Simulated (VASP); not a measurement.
# NaF (Fm-3m) in VASP: notebook

Runs on NaF. Level: PBE. Tasks: single point, relaxation of cell and atoms.

Program: VASP 6.6.1. These are calculated values, not measurements. Logs are shortened: lines on timing, memory, paths and dates and some standing lists are left out, and cuts for length are marked.

### 1 Starting point

It takes space group Fm-3m (No. 225, cubic). The conventional cell has a = 4.701 Å, b = 4.701 Å, c = 4.701 Å, α = 90.00°, β = 90.00°, γ = 90.00°. Around Na (site symmetry m-3m) lie 6 F at 2.35 Å. Around F (site symmetry m-3m) lie 6 Na at 2.35 Å.

The cell was built by a generator and needn't be a form met in nature.

### 2 Single point, PBE

File INCAR:

```
ALGO = Normal ; EDIFF = 1E-6
ENCUT = 520 ; GGA = PE
ISIF = 2 ; ISMEAR = 0
LASPH = T ; LCHARG = F
LREAL = F ; LWAVE = F
NBANDS = 14 ; NELM = 100
PREC = Accurate ; SIGMA = 0.01
```

File KPOINTS:

```
k-points
0
Gamma
  10 10 10
```

File POSCAR:

```
NaF
1.0
    0.0000000000      2.3504883567      2.3504883567
    2.3504883567      0.0000000000      2.3504883567
    2.3504883567      2.3504883567      0.0000000000
Na F
1 1
Direct
    0.0000000000      0.0000000000      0.0000000000
    0.5000000000      0.5000000000      0.5000000000
```

Potentials or basis: VASP PAW PBE potentials, release 64 (Na_pv, F).

The run is started by

```
$ cat potpaw_PBE.64/Na_pv/POTCAR potpaw_PBE.64/F/POTCAR > POTCAR
$ mpirun -np 1 vasp_std > vasp.out
```

OUTCAR:

```text
EDIFF = 1E-6
   ENCUT = 520
   GGA = PE
   ISIF = 2
   ISMEAR = 0
   LASPH = T
   LREAL = F
   NELM = 100
   PREC = Accurate

 ion  position               nearest neighbor table
   1  0.000  0.000  0.000-
   2  0.500  0.500  0.500-

  LATTYP: Found a face centered cubic cell.
 ALAT       =     4.7009767134

  Lattice vectors:

 A1 = (   0.0000000000,   2.3504883567,   2.3504883567)
 A2 = (   2.3504883567,   0.0000000000,   2.3504883567)
 A3 = (   2.3504883567,   2.3504883567,   0.0000000000)

Analysis of symmetry for initial positions (statically):
=====================================================================
 Subroutine PRICEL returns:
 Original cell was already a primitive cell.

 Routine SETGRP: Setting up the symmetry group for a
 face centered cubic supercell.

 Subroutine GETGRP returns: Found 48 space group operations
 (whereof 48 operations were pure point group operations)
 out of a pool of 48 trial point group operations.

The static configuration has the point symmetry O_h .

Analysis of symmetry for dynamics (positions and initial velocities):
=====================================================================
 Subroutine PRICEL returns:
 Original cell was already a primitive cell.

 Routine SETGRP: Setting up the symmetry group for a
 face centered cubic supercell.

 Subroutine GETGRP returns: Found 48 space group operations
 (whereof 48 operations were pure point group operations)
 out of a pool of 48 trial point group operations.

The dynamic configuration has the point symmetry O_h .

 Subroutine INISYM returns: Found 48 space group operations
 (whereof 48 operations are pure point group operations),
 and found     1 'primitive' translations

----------------------------------------------------------------------------------------

                                     Primitive cell

  volume of cell :      25.9719

  direct lattice vectors                    reciprocal lattice vectors
     0.000000000  2.350488357  2.350488357    -0.212721751  0.212721751  0.212721751
     2.350488357  0.000000000  2.350488357     0.212721751 -0.212721751  0.212721751
     2.350488357  2.350488357  0.000000000     0.212721751  0.212721751 -0.212721751

  length of vectors
     3.324092512  3.324092512  3.324092512     0.368444881  0.368444881  0.368444881

  position of ions in fractional coordinates (direct lattice)
     0.000000000  0.000000000  0.000000000
     0.500000000  0.500000000  0.500000000

  ion indices of the primitive-cell ions
   primitive index   ion index
                 1           1
                 2           2

----------------------------------------------------------------------------------------

 KPOINTS: k-points

Automatic generation of k-mesh.
 Grid dimensions read from file:
 generate k-points for:   10   10   10

 Generating k-lattice:

  Cartesian coordinates                     Fractional coordinates (reciprocal lattice)
    -0.021272175  0.021272175  0.021272175     0.100000000  0.000000000  0.000000000
     0.021272175 -0.021272175  0.021272175     0.000000000  0.100000000  0.000000000
     0.021272175  0.021272175 -0.021272175     0.000000000  0.000000000  0.100000000

  Length of vectors
     0.036844488  0.036844488  0.036844488

  Shift w.r.t. Gamma in fractional coordinates (k-lattice)
     0.000000000  0.000000000  0.000000000

 Subroutine IBZKPT returns following result:
 ===========================================

 Found     47 irreducible k-points:

 Following reciprocal coordinates:
            Coordinates               Weight
  0.000000  0.000000  0.000000      1.000000
  0.100000  0.000000  0.000000      8.000000
  0.200000  0.000000  0.000000      8.000000
  0.300000  0.000000  0.000000      8.000000
  0.400000  0.000000  0.000000      8.000000
  0.500000  0.000000  0.000000      4.000000
[... 16 lines left out ...]
  0.300000  0.300000  0.000000      6.000000
  0.400000  0.300000  0.000000     24.000000
 [... further k-points ...]
   k-points           NKPTS =     47   k-points in BZ     NKDIM =     47   number of bands    NBANDS=     14
   number of dos      NEDOS =    301   number of ions     NIONS =      2
   total plane-waves  NPLWV =  21952
   dimension x,y,z NGX =    28 NGY =   28 NGZ =   28
   dimension x,y,z NGXF=    56 NGYF=   56 NGZF=   56
   ions per type =               1   1
   NGX,Y,Z   is equivalent  to a cutoff of  14.00, 14.00, 14.00 a.u.
   NGXF,Y,Z  is equivalent  to a cutoff of  28.01, 28.01, 28.01 a.u.
 SYSTEM =  unknown system
   PREC   = accura    normal or accurate (medium, high low for compatibility)
   ISTART =      0    job   : 0-new  1-cont  2-samecut
   ICHARG =      2    charge: 1-file 2-atom 10-const
   ISPIN  =      1    spin polarized calculation?
   LNONCOLLINEAR =      F non collinear calculations
   LSORBIT =      F    spin-orbit coupling
   LASPH  =      T    aspherical Exc in radial PAW
   ENCUT  =  520.0 eV  38.22 Ry    6.18 a.u.   6.18  6.18  6.18*2*pi/ulx,y,z
   NELM   =    100;   NELMIN=  2; NELMDL= -5     # of ELM steps
   EDIFF  = 0.1E-05   stopping-criterion for ELM
   LREAL  =      F    real-space projection
   EDIFFG = 0.1E-04   stopping-criterion for IOM
   NSW    =      0    number of steps for IOM
   IBRION =     -1    ionic relax: 0-MD 1-quasi-New 2-CG
   NFREE  =      0    steps in history (QN), initial steepest desc. (CG)
   ISIF   =      2    stress and relaxation
   ISYM   =      2    0-nonsym 1-usesym 2-fastsym
   POTIM  = 0.5000    time-step for ionic-motion
   TEBEG  =    0.0;   TEEND  =   0.0 temperature during run
   PSTRESS=    0.0 pullay stress
   NELECT =      14.0000    total number of electrons
   NUPDOWN=      -1.0000    fix difference up-down
   EMIN   =  10.00;   EMAX   =-10.00  energy-range for DOS
   EFERMI =   0.00;   METHOD = LEGACY
   ISMEAR =     0;   SIGMA  =   0.01  broadening in eV -4-tet -1-fermi 0-gaus
   EFERMI_NEDOS =   21; number of points for ismear=-14 and -15
   IALGO  =     38    algorithm
   IMIX   =      4    mixing-type and parameters
     AMIX     =   0.40;   BMIX     =  1.00
     AMIX_MAG =   1.60;   BMIX_MAG =  1.00
  volume/ion in A,a.u.               =      12.99        87.63
  Fermi-wavevector in a.u.,A,eV,Ry     =   1.332343  2.517763 24.152220  1.775138
  Thomas-Fermi vector in A             =   2.461285
   LORBIT       =      0    0 simple, 1 ext, 2 COOP (PROOUT), +10 PAW based schemes
   GGA     = PE    functional components
   LHFCALC =     F    Hartree Fock is set to
   AEXX    =    0.0000 exact exchange contribution
   IVDW    =     0    specifies the selected vdW correction
   LEPSILON=     F    determine dielectric tensor
   LRPA    =     F    only Hartree local field effects (RPA)
 non-spin polarized calculation
 Gauss-broadening in eV      SIGMA  =   0.01
  energy-cutoff  :      520.00
  volume of cell :       25.97
 maximum number of plane-waves:       725
 NGX is ok and might be reduce to    28
   NGX = 13   NGY = 13   NGZ = 13

 number of electron      14.0000002 magnetization

 Free energy of the ion-electron system (eV)
  ---------------------------------------------------
  ext. energy  EPLUGINS =         0.00000000
  ---------------------------------------------------
  free energy    TOTEN  =        -8.56941805 eV

  energy without entropy =       -8.56941805  energy(sigma->0) =       -8.56941805

 E-fermi :  -2.2253     XC(G=0):  -8.9520

 val. band max:       -2.2653220374   @ k =   0.0000   0.0000   0.0000
 cond. band min:       3.8068683291   @ k =   0.0000   0.0000   0.0000
 fundamental gap:      6.0721903665
 Fermi energy:        -2.2253077403

 k-point     1 :       0.0000    0.0000    0.0000
  band No.  band energies     occupation
      1     -21.3699      2.00000
      2     -21.3429      2.00000
      3     -21.3429      2.00000
      4     -21.3429      2.00000
      5      -2.2653      2.00000
      6      -2.2653      2.00000
      7      -2.2653      2.00000
      8       3.8069      0.00000
      9      16.4021      0.00000
     10      16.4021      0.00000
     11      16.4021      0.00000
     12      19.1769      0.00000
     13      21.3059      0.00000
     14      21.3059      0.00000

 k-point     2 :       0.1000    0.0000    0.0000
  band No.  band energies     occupation
      1     -21.5800      2.00000
      2     -21.3440      2.00000
      3     -21.3440      2.00000
      4     -21.1205      2.00000
      5      -2.4512      2.00000
      6      -2.2881      2.00000
      7      -2.2881      2.00000
      8       4.1540      0.00000
      9      15.1392      0.00000
     10      16.5461      0.00000
     11      16.5461      0.00000
     12      20.5477      0.00000
     13      20.8657      0.00000
     14      20.8657      0.00000

 k-point     3 :       0.2000    0.0000    0.0000
  band No.  band energies     occupation
      1     -21.7721      2.00000
      2     -21.3467      2.00000
      3     -21.3467      2.00000
      4     -20.8973      2.00000
      5      -2.8785      2.00000
      6      -2.3472      2.00000
      7      -2.3472      2.00000
      8       5.0519      0.00000
      9      13.3930      0.00000
     10      16.9018      0.00000
     11      16.9018      0.00000
     12      20.2239      0.00000
     13      20.2239      0.00000
     14      21.5187      0.00000
[... 324 lines left out ...]
 k-point    23 :       0.3000    0.3000    0.0000
  band No.  band energies     occupation
      1     -21.7330      2.00000
      2     -21.3727      2.00000
      3     -21.3727      2.00000
      4     -20.8833      2.00000
      5      -3.2673      2.00000
      6      -2.5254      2.00000
      7      -2.5254      2.00000
      8       6.9886      0.00000
      9      11.9496      0.00000
     10      15.1370      0.00000
     11      16.7693      0.00000
     12      16.7693      0.00000
     13      22.6024      0.00000
     14      23.4952      0.00000

 k-point    24 :       0.4000    0.3000    0.0000
  band No.  band energies     occupation
      1     -21.7153      2.00000
      2     -21.3839      2.00000
      3     -21.3773      2.00000
      4     -20.8849      2.00000
      5      -3.3745      2.00000
      6      -2.6265      2.00000
      7      -2.5741      2.00000
      8       7.9751      0.00000
      9      11.3966      0.00000
     10      14.0211      0.00000
     11      16.8349      0.00000
     12      16.8687      0.00000
     13      22.3884      0.00000
     14      23.8395      0.00000

 [... further k-points ...]
[... 5 lines left out ...]
  --------------------------------------------------------------------------------------
  -------------------------------------------------------------------------------------
  Total       -0.0257416     -0.0257416     -0.0257416      0.0000000     -0.0000000      0.0000000
  in kB       -1.5879707     -1.5879707     -1.5879707      0.0000000     -0.0000000      0.0000000
  external PRESSURE =      -1.5879707 kB  Pullay stress =       0.0000000 kB

 VOLUME and BASIS-vectors are now :
 -----------------------------------------------------------------------------
  energy-cutoff  :      520.00
  volume of cell :       25.97
      direct lattice vectors                 reciprocal lattice vectors
     0.000000000  2.350488357  2.350488357    -0.212721751  0.212721751  0.212721751
     2.350488357  0.000000000  2.350488357     0.212721751 -0.212721751  0.212721751
     2.350488357  2.350488357  0.000000000     0.212721751  0.212721751 -0.212721751

 POSITION                                       TOTAL-FORCE (eV/Angst)
 -----------------------------------------------------------------------------------
      0.00000      0.00000      0.00000        -0.000000      0.000000     -0.000000
      2.35049      2.35049      2.35049         0.000000      0.000000      0.000000
 -----------------------------------------------------------------------------------
    total drift:                                0.000000      0.000000      0.000000

  FREE ENERGIE OF THE ION-ELECTRON SYSTEM (eV)
  ---------------------------------------------------
  free  energy   TOTEN  =        -8.5694180515 eV

  energy  without entropy=       -8.5694180515  energy(sigma->0) =       -8.56941805
```

Run time: 12 s. Hardware: 1 thread of Intel Xeon Platinum 8488C (Sapphire Rapids), shared host; peak memory 0.15 GiB.

What came out:

```
Free energy            : -8.5694 eV
Pressure               : -0.2 GPa
Band gap on the k mesh : 6.07 eV, direct
```

A k mesh can miss the band edges. As with any semilocal functional, this PBE gap is likely too small.

### 3 Relaxation of cell and atoms, PBE

This run uses another cell than the first one, of 12.41 Å³/atom, 0.955 times its volume.

File INCAR:

```
PREC     = Accurate       # precision mode
ENCUT    = 600            # plane-wave cutoff, eV
EDIFF    = 1E-6           # SCF threshold, eV
ISMEAR   = 0              # smearing method
SIGMA    = 0.01           # smearing width, eV
LREAL    = F              # projectors in reciprocal space
LASPH    = T              # aspherical terms in the spheres
NELM     = 80             # most SCF steps
ALGO     = Normal         # electronic algorithm
ISIF     = 3              # what is computed and relaxed
LWAVE    = F              # write WAVECAR
LCHARG   = F              # write CHGCAR
GGA      = PE             # functional
IBRION   = 2              # ionic algorithm
NSW      = 80             # ionic steps
EDIFFG   = -0.005         # ionic threshold
```

File KPOINTS:

```
Automatic mesh
0
Gamma
  10 10 10
```

File POSCAR:

```
NaF
1.0
    0.0000000000      2.3150000000      2.3150000000
    2.3150000000      0.0000000000      2.3150000000
    2.3150000000      2.3150000000      0.0000000000
Na F
1 1
Direct
    0.0000000000      0.0000000000      0.0000000000
    0.5000000000      0.5000000000      0.5000000000
```

Potentials or basis: VASP PAW PBE potentials, release 64 (Na_pv, F).

The run is started by

```
$ cat potpaw_PBE.64/Na_pv/POTCAR potpaw_PBE.64/F/POTCAR > POTCAR
$ mpirun -np 1 vasp_std > vasp.out
```

Run time: 28 s. Hardware: 1 thread of Intel Xeon Platinum 8488C (Sapphire Rapids), shared host; peak memory 0.16 GiB.

Results (log left out):

* Free energy: -8.5690 eV
* Relaxed volume: 12.93 Å³/atom
* Relaxed cell: a = 3.319 Å, b = 3.319 Å, c = 3.319 Å, α = 60.00°, β = 60.00°, γ = 60.00°
* Space group after relaxing (to 0.05 Å): Fm-3m (No. 225)
* Energy gained by relaxing: 3.3 meV/atom
* Ionic steps: 4
* Pressure after relaxing: 0.0 GPa
* Band gap on the k mesh: 6.10 eV, direct

Step by step:
| step | energy change (eV) | largest force (eV/Å) | pressure (GPa) | volume (Å³) |
| --- | --- | --- | --- | --- |
| 1 | 0.0000 | 0.0000 | 2.05 | 24.81 |
| 2 | -0.0052 | 0.0000 | 0.81 | 25.39 |
| 3 | -0.0064 | 0.0000 | 0.25 | 25.71 |
| 4 | -0.0065 | 0.0000 | 0.01 | 25.85 |

Final structure:
```yaml
crystal:
  lattice:
    - [0.00000, 2.34693, 2.34693]
    - [2.34693, 0.00000, 2.34693]
    - [2.34693, 2.34693, 0.00000]
  atoms:
    - { symbol: Na, position: [0.00000, 0.00000, 0.00000] }
    - { symbol: F, position: [0.50000, 0.50000, 0.50000] }
```

Levels at points of the mesh, in eV from the valence-band top:
```
           k point  band 3  band 4  band 5  band 6  band 7  band 8  band 9  band 10  band 11
(0.00, 0.00, 0.00)  -19.06  -19.06    0.00    0.00    0.00    6.10   18.70    18.70    18.70
(0.50, 0.00, 0.00)  -19.07  -18.27   -1.51   -0.23   -0.23   10.55   12.14    19.69    19.69
(0.50, 0.50, 0.00)  -19.11  -18.88   -1.21   -0.39   -0.39   12.84   13.17    13.23    19.27
```
